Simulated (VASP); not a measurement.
A 63-atom supercell of CdTe (zinc blende) holds Cd vacancy in charge state -2. It is relaxed twice, with the total moment held at 0 and at 2 μB. Computed with PBE GGA, VASP's PBE PAW potentials (set 64) (plane waves; VASP 6.6.1). Numerical set-up: PREC = Normal, LREAL = Auto, ISYM = 0, NELECT = 566.0, EDIFF = 1E-5, 400 eV cut-off, 1×1×1 Γ-centred mesh, Gaussian smearing of 0.050 eV, potentials Cd Te.

The cell is charged, with a uniform compensating background. The supercell is sampled at Γ alone, which is coarse: total energies, pressure and levels can be off, energies of defects by several tenths of an eV.

**Question.** Which spin state lies lower, and by how much?

**Answer.** The state with 0 μB lies lower, by 0.55 eV.

The cell is a supercell with a defect, built from CdTe (zinc blende).
